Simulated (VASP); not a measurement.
HgSe (zinc blende): the band gap from VASP (plane waves, PAW) at several levels of theory. Gaps are without spin-orbit coupling. Each level names its cell: its own relaxed one, PBE's, or a given one near the measured cell. mBJ is a potential without an energy functional, so only the levels count.

```
level                   band gap (eV)
----------------------  -------------
LDA (given cell)         0 (metallic)
PBE (own cell)           0 (metallic)
PBEsol (own cell)        0 (metallic)
RPBE (own cell)          0 (metallic)
AM05 (own cell)          0 (metallic)
PBE-D3(BJ) (own cell)    0 (metallic)
PBE-D4 (own cell)        0 (metallic)
optB88-vdW (own cell)    0 (metallic)
rev-vdW-DF2 (own cell)   0 (metallic)
mBJ (TB09) (PBE cell)    0 (metallic)
HSE06 (PBE cell)         0 (metallic)
PBE0 (PBE cell)                  0.36
B3LYP (PBE cell)                 0.29
```

The cell of the LDA (given cell) run:

```
HgSe
1.0
    0.00000     3.04000     3.04000
    3.04000     0.00000     3.04000
    3.04000     3.04000     0.00000
Hg Se
1 1
Direct
  0.00000   0.00000   0.00000
  0.25000   0.25000   0.25000
```

The compound is HgSe in the zinc blende structure. The cell was not relaxed at this level.
